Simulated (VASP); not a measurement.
Method: PBEsol GGA, VASP's PBE PAW potentials (set 64) (plane waves; VASP).

VASP input:

File KPOINTS:
```
Automatic mesh
0
gamma
8 8 8
0 0 0
```

INCAR:
```
SYSTEM = Cu3Au
PREC = Accurate
ENCUT = 500
EDIFF = 1E-6
NELM = 100
ALGO = Normal
LREAL = .FALSE.
LASPH = .TRUE.
ISMEAR = 1
SIGMA = 0.1
GGA = PS
LMAXMIX = 6
LWAVE = .FALSE.
LCHARG = .FALSE.
IBRION = 2
ISIF = 3
NSW = 40
EDIFFG = -0.02
PSTRESS = 50
```

### POSCAR
```
Cu3Au
1.0
  3.6832373543   0.0000000000   0.0000000000
  0.0000000000   3.6832373543   0.0000000000
  0.0000000000   0.0000000000   3.6832373543
Cu Au
3 1
Cartesian
  0.0000000000   1.8416186772   1.8416186772
  1.8416186772   0.0000000000   1.8416186772
  1.8416186772   1.8416186772   0.0000000000
  0.0000000000   0.0000000000   0.0000000000
```

POTCAR, in this order: Cu Au (PBE.64 set). Program: vasp_std.

Unless said otherwise, spin-orbit coupling is left out, though it shifts the bands of the heavy elements here.

Task: Estimate the energy per atom (σ→0) and band gap (on the k-mesh).

Result: 
```json
{
 "energy per atom (σ→0)": "-4.252 eV/atom",
 "band gap (on the k-mesh)": "none (metal, semimetal or under 0.01 eV)"
}
```

OSZICAR:
```
...
DAV:   9    -0.170429112995E+02   -0.48371E-03   -0.35968E-01  2792   0.144E+01    0.213E+00
DAV:  10    -0.170087689492E+02    0.34142E-01   -0.16491E-01  2962   0.109E+01    0.172E-01
DAV:  11    -0.170097984173E+02   -0.10295E-02   -0.13909E-02  2578   0.131E+00    0.221E-01
DAV:  12    -0.170096493863E+02    0.14903E-03   -0.33886E-04  2768   0.237E-01    0.807E-02
DAV:  13    -0.170096176721E+02    0.31714E-04   -0.17926E-04  2776   0.160E-01    0.896E-03
DAV:  14    -0.170096181157E+02   -0.44363E-06   -0.14807E-05  2010   0.507E-02    0.838E-03
DAV:  15    -0.170096181881E+02   -0.72356E-07   -0.17518E-07  1008   0.102E-02
   1 F= -.15450250E+02 E0= -.15449122E+02  d E =-.154503E+02
```

The compound is Cu3Au in the L1_2 structure. It was relaxed first under an external pressure of 5 GPa. F and E0 in the last line of OSZICAR include the pressure-volume term, which the energy per atom above leaves out.
